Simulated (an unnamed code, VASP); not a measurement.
# GaAs: VASP beside the unnamed code, part 2 of 2

Aim: how closely do two programs agree when they are given the same cell, functional and k mesh? The cell is generated by rule, not measured, and may not be a known phase. Of the first pair: The structure shown is the start of the unnamed-code relaxation below; VASP solves that cell, so the two are compared at the walk's first step.

VASP 6.6.1 and the unnamed code.

So far: Starting point; the unnamed code: relaxation, r2SCAN; VASP: single point, r2SCAN, start cell, pair 1.

### Step 3. VASP: single point, r2SCAN, start cell, pair 1 (continued)

Level of this step: r2SCAN; plane waves and PAW (Ga_d, As); invented cell (VASP).

Numbers of over 12 decimals in the logs are rounded to 6 here.

Parts of OUTCAR (step 3):

```text
ion  position               nearest neighbor table
   1  0.000  0.000  0.000-   6 2.41   6 2.41   6 2.41   4 2.56
   2  0.333  0.667  0.333-   4 2.41   4 2.41   4 2.41   5 2.56
   3  0.667  0.333  0.667-   5 2.41   5 2.41   5 2.41   6 2.56
   4  0.000  0.000  0.250-   2 2.41   2 2.41   2 2.41   1 2.56
   5  0.333  0.667  0.583-   3 2.41   3 2.41   3 2.41   2 2.56
   6  0.667  0.333  0.917-   1 2.41   1 2.41   1 2.41   3 2.56

  LATTYP: Found a hexagonal cell.
 ALAT       =     3.8960000000
 C/A-ratio  =     2.6310441478

 Subroutine GETGRP returns: Found  6 space group operations
 (whereof  6 operations were pure point group operations)

The static configuration has the point symmetry C_3v.

 Found     35 irreducible k-points:

   k-points           NKPTS =     35   k-points in BZ     NKDIM =     35   number of bands    NBANDS=     33

   dimension x,y,z NGX =    28 NGY =   28 NGZ =   70
   dimension x,y,z NGXF=    56 NGYF=   56 NGZF=  140

   ENCUT  =  440.0 eV  32.34 Ry    5.69 a.u.   6.66  6.66 17.53*2*pi/ulx,y,z

   NELECT =      54.0000    total number of electrons

 k-points in reciprocal lattice and weights: Automatic mesh
   0.00000000  0.00000000  0.00000000       0.004
   0.12500000  0.00000000  0.00000000       0.023
   0.25000000  0.00000000  0.00000000       0.023
   0.37500000 -0.00000000  0.00000000       0.023
   0.50000000  0.00000000  0.00000000       0.012
   0.12500000  0.12500000  0.00000000       0.023
   0.25000000  0.12500000  0.00000000       0.047
   0.37500000  0.12500000  0.00000000       0.047
   0.25000000  0.25000000  0.00000000       0.023
[...]
0.25000000  0.25000000  0.50000000       0.023
   0.37500000  0.25000000  0.50000000       0.023

 average (electrostatic) potential at core
       1 -71.2175       2 -71.2176       3 -71.2173       4 -54.8602       5 -54.8602
       6 -54.8601

 E-fermi :   4.2309

 k-point     1 :       0.0000    0.0000    0.0000
  band No.  band energies     occupation
    ...
     23       3.0705      2.00000
     24       3.0705      2.00000
     25       3.4738      2.00000
     26       3.8326      2.00000
     27       3.8326      2.00000
     28       4.6291      0.00000
     29       5.9082      0.00000
     30       5.9084      0.00000
     31       7.3769      0.00000
     32       8.1261      0.00000
    ...

 k-point     2 :       0.1250    0.0000    0.0000
  band No.  band energies     occupation
    ...
     23       2.0881      2.00000
     24       2.5446      2.00000
     25       3.0247      2.00000
     26       3.3729      2.00000
     27       3.4615      2.00000
     28       5.4233      0.00000
     29       6.8780      0.00000
     30       6.9240      0.00000
     31       7.5624      0.00000
     32       8.5237      0.00000
    ...

 k-point     3 :       0.2500    0.0000    0.0000
  band No.  band energies     occupation
    ...
     23       0.7966      2.00000
     24       1.8578      2.00000
     25       2.5797      2.00000
     26       2.7855      2.00000
     27       2.8812      2.00000
     28       5.8165      0.00000
     29       6.4703      0.00000
     30       7.0938      0.00000
     31       7.4027      0.00000
     32       7.7852      0.00000
    ...

  Total        4.3258268      4.3258269     -4.6960227      0.0000000      0.0000000     -0.0000000
  in kB       51.4356339     51.4356347    -55.8373958      0.0000000      0.0000000     -0.0000000
  external PRESSURE =      15.6779576 kB  Pullay stress =       0.0000000 kB

  energy-cutoff  :      440.00
  volume of cell :      134.75
      direct lattice vectors                 reciprocal lattice vectors
     3.896000000  0.000000000  0.000000000     0.256673511  0.148190520  0.000000000
    -1.948000000  3.374035000  0.000000000     0.000000000  0.296381039  0.000000000
     0.000000000  0.000000000 10.250548000     0.000000000  0.000000000  0.097555760

 POSITION                                       TOTAL-FORCE (eV/Angst)
 -----------------------------------------------------------------------------------
      0.00000      0.00000      0.00000         0.000000      0.000000      0.452031
     -0.00000      2.24936      3.41685         0.000000     -0.000000      0.452031
      1.94800      1.12468      6.83370         0.000000     -0.000000      0.452031
      0.00000      0.00000      2.56264        -0.000000     -0.000000     -0.452031
     -0.00000      2.24936      5.97949        -0.000000     -0.000000     -0.452031
      1.94800      1.12468      9.39634         0.000000     -0.000000     -0.452031
 -----------------------------------------------------------------------------------
    total drift:                                0.000008     -0.000003     -0.001780

  FREE ENERGIE OF THE ION-ELECTRON SYSTEM (eV)
  ---------------------------------------------------
  free  energy   TOTEN  =       -80.9321258497 eV

  energy  without entropy=      -80.9321258497  energy(sigma->0) =      -80.93212585

 total charge
# of ion       s       p       d       tot
------------------------------------------
    1        0.851   0.804  10.002  11.656
    2        0.851   0.804  10.002  11.656
    3        0.851   0.804  10.002  11.656
    4        1.204   1.647   0.033   2.885
    5        1.204   1.647   0.033   2.885
    6        1.204   1.647   0.033   2.885
--------------------------------------------------
tot          6.167   7.351  30.105  43.622

[... 3 further parts left out ...]
```

The run ends at a pressure of 1.57 GPa, with forces up to 0.45 eV/Å.

### Step 4. Comparison

Known differences besides the potentials themselves: VASP keeps PBE cores, the unnamed code makes them for the functional; fixed occupations in the unnamed code, narrow Gaussian smearing in VASP; the data sets hold 84 valence electrons in the unnamed code (on its default PAW (the set named soft_2) files) and 54 in VASP; the cutoff is 500 eV in the unnamed code and 440 eV in VASP. Total energies have different zeros and are not compared.

Forces (eV/Å; atoms numbered as in POSCAR):

```csv
atom,"unnamed code x, y, z","VASP x, y, z"
Ga1,"0.000, 0.000, 0.446","0.000, 0.000, 0.452"
Ga2,"0.000, 0.000, 0.446","0.000, 0.000, 0.452"
Ga3,"0.000, 0.000, 0.446","0.000, 0.000, 0.452"
As4,"0.000, 0.000, -0.446","0.000, 0.000, -0.452"
As5,"0.000, 0.000, -0.446","0.000, 0.000, -0.452"
As6,"0.000, 0.000, -0.446","0.000, 0.000, -0.452"
```

The forces differ by 3.7 meV/Å r.m.s., which is 1.4 % of the r.m.s. force of 0.261 eV/Å (both taken over all components).

### Step 5. The unnamed code: relaxation, r2SCAN

This run makes the geometry at which the two programs are then compared. The cell compared in this pair holds 130.60 Å³, against 134.75 Å³ for the pair before.

The structure compared here is the end of the unnamed-code relaxation.

This is the run of step 2 again, met here at its other cell.

### Step 6. VASP: single point, r2SCAN, cell relaxed in part, pair 2

The same cell, functional and mesh now go to VASP, with its own data sets.

Input file INCAR:

```
SYSTEM = GaAs
PREC = Accurate
ENCUT = 550
EDIFF = 1E-06
NELM = 120
ISMEAR = 0
SIGMA = 0.01
LREAL = .FALSE.
ALGO = Normal
METAGGA = R2SCAN
LASPH = .TRUE.
NBANDS = 33
LORBIT = 11
LWAVE = .FALSE.
LCHARG = .FALSE.
ISIF = 2
GGA_COMPAT = .FALSE.
EFERMI = MIDGAP
LMIXTAU = .TRUE.
KPAR = 2
```

Input file POSCAR:

```
GaAs
1.0
    3.8960000000      0.0000000000      0.0000000000
   -1.9480000000      3.3740349731      0.0000000000
    0.0000000000      0.0000000000      9.9354594527
Ga As
3 3
Direct
    0.0000000000      0.0000000000      0.0018568945
    0.3333333333      0.6666666667      0.3351902278
    0.6666666667      0.3333333333      0.6685235612
    0.0000000000      0.0000000000      0.2481431055
    0.3333333333      0.6666666667      0.5814764388
    0.6666666667      0.3333333333      0.9148097722
```

Input file KPOINTS:

```
Automatic mesh
0
Gamma
8 8 4
0 0 0
```

The projector-augmented-wave data sets are Ga_d and As (PBE family, release 64).

Command:

```console
$ mpirun -np 2 vasp_std
```

The program printed:

```text
[banner, memory and clock lines left out]
running    2 mpi-ranks, on    1 nodes
[...]
[... a notice as in an earlier step ...]

 LDA part: xc-table for (None), standard interpolation
 POSCAR, INCAR and KPOINTS ok, starting setup
[...]
entering main loop
       N       E                     dE             d eps       ncg     rms          rms(c)
DAV:   1     0.376019953473E+03    0.37602E+03   -0.27354E+04  2406   0.251E+03
DAV:   2    -0.249949209285E+02   -0.40101E+03   -0.39148E+03  2462   0.566E+02
DAV:   3    -0.843968977741E+02   -0.59402E+02   -0.58077E+02  2659   0.162E+02
DAV:   4    -0.871892332644E+02   -0.27923E+01   -0.27832E+01  2853   0.363E+01
[...]
DAV:  22    -0.810410982921E+02   -0.12960E-05   -0.11739E-06  1690   0.974E-03    0.356E-03
DAV:  23    -0.810410996244E+02   -0.13322E-05   -0.37344E-07  1357   0.562E-03    0.140E-03
DAV:  24    -0.810410998597E+02   -0.23533E-06   -0.24383E-07  1306   0.341E-03
   1 F= -.81041100E+02 E0= -.81041100E+02  d E =0.000000E+00
```

OUTCAR, selected parts (step 6):

```text
  Total        4.4388749      4.4388749      0.0704610      0.0000000      0.0000000      0.0000000
  in kB       54.4536517     54.4536517      0.8643767      0.0000000      0.0000000      0.0000000
  external PRESSURE =      36.5905601 kB  Pullay stress =       0.0000000 kB

 POSITION                                       TOTAL-FORCE (eV/Angst)
 -----------------------------------------------------------------------------------
      0.00000      0.00000      0.01845         0.000000     -0.000000      0.002616
     -0.00000      2.24936      3.33027         0.000000      0.000000      0.002616
      1.94800      1.12468      6.64209         0.000000      0.000000      0.002616
      0.00000      0.00000      2.46542        -0.000000     -0.000000     -0.002616
     -0.00000      2.24936      5.77724        -0.000000     -0.000000     -0.002616
      1.94800      1.12468      9.08906        -0.000000     -0.000000     -0.002616
 -----------------------------------------------------------------------------------
    total drift:                                0.000006     -0.000002      0.000087

  FREE ENERGIE OF THE ION-ELECTRON SYSTEM (eV)
  ---------------------------------------------------
  free  energy   TOTEN  =       -81.0410998597 eV

  energy  without entropy=      -81.0410998597  energy(sigma->0) =      -81.04109986

[... 1 part as in an earlier step ...]

[... 2 further parts left out ...]
[key lines of the parts left out:]
E-fermi :   4.7109
```

The run ends at a pressure of 3.66 GPa, with forces up to 0.0026 eV/Å.

### Step 7. Differences

What differs besides the data sets and the points named for the pairs above, as far as they apply: the data sets hold 84 valence electrons in the unnamed code (on its default PAW (the set named soft_2) files) and 54 in VASP; the cutoff is 500 eV in the unnamed code and 550 eV in VASP; the unnamed code's pressure holds a Pulay correction, VASP's none. Total energies have different zeros and are not compared.

Both answers:

| quantity | unnamed code | VASP | difference |
| --- | --- | --- | --- |
| pressure (GPa) | 3.54 | 3.66 | -0.12 |
| gap on the k mesh (eV) | 1.114 | 1.094 | +0.020 |

A gap on the mesh is an upper bound, since the band edges may lie between its points.

### Step 8. Summary of results

```yaml
r_m_s_force_difference_single_point_r2scan_start_cell_pair_1: 1.4 % of the r.m.s. force
difference_in_gap_on_the_k_mesh_single_point_r2scan_cell_relaxed_in_part_pair_2: 0.020 eV
```

The r.m.s. force difference is 1.4 % of the r.m.s. force (single point, r2SCAN, start cell, pair 1), within the 3 % picked in this series as the mark of a large difference. The data sets hold unlike numbers of valence electrons (84 in the unnamed code and 54 in VASP), so part of the differences may come from the potentials. How closely two codes agree says nothing of how well the functional describes the real material.

[Lines on the potential files, build, host, timing and source positions are cut from VASP's logs without a mark.]

[Logs are printed without paths, hosts, clocks, repeated set-up lines and the standing remarks that a program may print on its own settings, such as how far it seeks lower states.]

[Hosts, paths, dates, database ids (printed as entryN), source tags and the programs' standing remarks are cut or masked in the printed files.]

[VASP runs that did not converge can be left out without a line of their own.]
